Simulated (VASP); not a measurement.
Method: PBE GGA, VASP's PBE PAW potentials (set 64) (plane waves; VASP).

VASP ran on this input.

KPOINTS:
```
Automatic mesh
0
Gamma
  4 4 4
0 0 0
```

File POSCAR:
```
Ga8As6P2
1
    0.0000000000     5.6820906564     5.6820906564
    5.6820906564     0.0000000000     5.6820906564
    5.6820906564     5.6820906564     0.0000000000
Ga P As
8 2 6
Direct
  0.0022768051   0.0022768051   0.0022768051
  0.0022768051   0.0022768051   0.4931695847
  0.0022768051   0.4931695847   0.0022768051
  0.9931695847   0.5022768051   0.5022768051
  0.4931695847   0.0022768051   0.0022768051
  0.5022768051   0.9931695847   0.5022768051
  0.5022768051   0.5022768051   0.9931695847
  0.5022768051   0.5022768051   0.5022768051
  0.1250000000   0.1250000000   0.1250000000
  0.6250000000   0.6250000000   0.6250000000
  0.1250000000   0.1250000000   0.6250000000
  0.1250000000   0.6250000000   0.1250000000
  0.1250000000   0.6250000000   0.6250000000
  0.6250000000   0.1250000000   0.1250000000
  0.6250000000   0.1250000000   0.6250000000
  0.6250000000   0.6250000000   0.1250000000
```

**INCAR**
```
! general
SYSTEM  = Ga8As6P2
PREC    = Accurate
ENCUT   = 400   ! plane-wave cut-off (eV)
LREAL   = Auto   ! projection in real space or not
LASPH   = .True.   ! aspherical one-centre terms

! electronic loop
EDIFF   = 1E-6   ! SCF stop (eV)
NELM    = 100
ALGO    = Normal   ! blocked Davidson
LMAXMIX = 4

! smearing
ISMEAR  = 0   ! Gaussian
SIGMA   = 0.05

! functional
GGA     = PE   ! PBE

! output
LWAVE   = .True.
LCHARG  = .False.
```

POTCAR, in this order: Ga_d P As (PBE.64 set). Program: vasp_std.

Output

**OSZICAR**
```
       N       E                     dE             d eps       ncg     rms          rms(c)
DAV:   1     0.137755446005E+04    0.13776E+04   -0.53402E+04  1458   0.203E+03
DAV:   2     0.212121163598E+03   -0.11654E+04   -0.11261E+04  1448   0.597E+02
DAV:   3    -0.459308333774E+02   -0.25805E+03   -0.24290E+03  1680   0.191E+02
DAV:   4    -0.677990394556E+02   -0.21868E+02   -0.21441E+02  1632   0.541E+01
DAV:   5    -0.691606517595E+02   -0.13616E+01   -0.13533E+01  1842   0.142E+01    0.894E+00
DAV:   6    -0.678838764504E+02    0.12768E+01   -0.28898E+00  1916   0.122E+01    0.513E+00
DAV:   7    -0.677601581820E+02    0.12372E+00   -0.13242E+00  1650   0.325E+00    0.197E+00
DAV:   8    -0.677680098727E+02   -0.78517E-02   -0.24276E-01  1648   0.365E+00    0.343E-01
DAV:   9    -0.677673897375E+02    0.62014E-03   -0.39294E-02  1572   0.182E+00    0.118E-01
DAV:  10    -0.677685201007E+02   -0.11304E-02   -0.69024E-03  1660   0.392E-01    0.861E-02
DAV:  11    -0.677690484119E+02   -0.52831E-03   -0.12203E-03  1968   0.137E-01    0.281E-02
DAV:  12    -0.677691007910E+02   -0.52379E-04   -0.97860E-05  1560   0.358E-02    0.187E-02
DAV:  13    -0.677691306128E+02   -0.29822E-04   -0.65580E-05  1488   0.257E-02    0.872E-03
DAV:  14    -0.677691325135E+02   -0.19007E-05   -0.50083E-06  1380   0.152E-02    0.290E-03
DAV:  15    -0.677691326136E+02   -0.10010E-06   -0.10652E-06   936   0.543E-03
   1 F= -.67769133E+02 E0= -.67769133E+02  d E =-.543604E-12
```

**OUTCAR**
```
------------------------ aborting loop because EDIFF is reached ----------------------------------------
  FORCE on cell =-STRESS in cart. coord.  units (eV):
  Direction    XX          YY          ZZ          XY          YZ          ZX
  --------------------------------------------------------------------------------------
  Total       -0.0339806     -0.0339806     -0.0339806      0.0000000     -0.0000000      0.0000000
  in kB       -0.1483839     -0.1483839     -0.1483839      0.0000000     -0.0000000      0.0000000
  external PRESSURE =      -0.1483839 kB  Pullay stress =       0.0000000 kB
  volume of cell :      366.91
      direct lattice vectors                 reciprocal lattice vectors
     0.000000000  5.682090656  5.682090656    -0.087995780  0.087995780  0.087995780
     5.682090656  0.000000000  5.682090656     0.087995780 -0.087995780  0.087995780
     5.682090656  5.682090656  0.000000000     0.087995780  0.087995780 -0.087995780
 POSITION                                       TOTAL-FORCE (eV/Angst)
 -----------------------------------------------------------------------------------
      0.02587      0.02587      0.02587         0.012700      0.012700      0.012700
      2.81517      2.81517      0.02587        -0.012700     -0.012700      0.012700
      2.81517      0.02587      2.81517        -0.012700      0.012700     -0.012700
      5.70796      8.49726      8.49726         0.012700     -0.012700     -0.012700
      0.02587      2.81517      2.81517         0.012700     -0.012700     -0.012700
      8.49726      5.70796      8.49726        -0.012700      0.012700     -0.012700
      8.49726      8.49726      5.70796        -0.012700     -0.012700      0.012700
      5.70796      5.70796      5.70796         0.012700      0.012700      0.012700
      1.42052      1.42052      1.42052        -0.000000      0.000000      0.000000
      7.10261      7.10261      7.10261        -0.000000      0.000000      0.000000
      4.26157      4.26157      1.42052        -0.000000      0.000000      0.000000
      4.26157      1.42052      4.26157        -0.000000      0.000000      0.000000
      7.10261      4.26157      4.26157        -0.000000      0.000000      0.000000
      1.42052      4.26157      4.26157        -0.000000      0.000000      0.000000
      4.26157      7.10261      4.26157        -0.000000      0.000000      0.000000
      4.26157      4.26157      7.10261        -0.000000      0.000000      0.000000
 -----------------------------------------------------------------------------------
    total drift:                                0.000067      0.000067      0.000063
  FREE ENERGIE OF THE ION-ELECTRON SYSTEM (eV)
  ---------------------------------------------------
  free  energy   TOTEN  =       -67.7691326136 eV

  energy  without entropy=      -67.7691326136  energy(sigma->0) =      -67.76913261
```
(Selected blocks of OUTCAR.)
